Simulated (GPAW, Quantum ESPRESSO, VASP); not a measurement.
**Code comparison for NiB2W2 (Immm, 5 atoms in the cell)**

Self-consistent single point.

```yaml
crystal:
  lattice:
    - [-1.57135, 2.23844, 3.47838]
    - [1.57135, -2.23844, 3.47838]
    - [1.57135, 2.23844, -3.47838]
  atoms:
    - { symbol: Ni, position: [0.00000, 0.00000, 0.00000] }
    - { symbol: B, position: [0.70381, 0.50000, 0.20381] }
    - { symbol: B, position: [0.29619, 0.50000, 0.79619] }
    - { symbol: W, position: [0.70059, 0.20059, 0.50000] }
    - { symbol: W, position: [0.29941, 0.79941, 0.50000] }
```

Shared settings, as Quantum ESPRESSO writes them: occupations = smearing; smearing = fermi-dirac; degauss = 0.0073499 Ry; K_POINTS = automatic 8 8 8 0 0 0. Potentials and cutoffs stand in the table.

```json
[
 {"code": "GPAW", "model": "PBEsol, GPAW PAW datasets PBEsol (made by gpaw-setup)", "pressure (GPa)": "–", "largest force (eV/Å)": "0.168", "cutoff": "950 eV"},
 {"code": "VASP", "model": "PBEsol, VASP's PBE PAW potentials (set 64)", "pressure (GPa)": "14.72", "largest force (eV/Å)": "0.207", "cutoff": "400 eV"},
 {"code": "Quantum ESPRESSO", "model": "PBEsol, SSSP 1.1.2 precision (PBE) pseudopotentials", "pressure (GPa)": "14.64", "largest force (eV/Å)": "0.208", "cutoff": "65 Ry"}
]
```

Size of the force on each atom (eV/Å): Sizes of forces hide their directions.

| code | Ni1 | B2 | B3 | W4 | W5 |
|---|---|---|---|---|---|
| GPAW | 0.000 | 0.046 | 0.046 | 0.168 | 0.168 |
| VASP | 0.000 | 0.112 | 0.112 | 0.207 | 0.207 |
| Quantum ESPRESSO | 0.000 | 0.105 | 0.105 | 0.208 | 0.208 |

A dash marks a value that a program does not give, or that is left out as unsure.

On GPAW's run: spin-orbit coupling is off. Spin polarisation is off.

The spread over the programs that give each value: pressure within 0.08 GPa; largest force within 0.040 eV/Å.

The pressure of GPAW is left out: its cutoff lies under the one at which its stress was checked.

VASP's run is marked for a possible Pulay error in its stress at this cutoff; no cutoff test was made.

The starting cell comes from a database of computed structures (which also holds hypothetical and non-ambient phases and stackings), without a prior relaxation at this level. Its lattice was rescaled by a random factor within 2.5 % of one.

Left out of this page: unnamed code (not drawn, or without a comparable value); SIESTA (unsound by tests on forces, stress, charge or solver warnings).
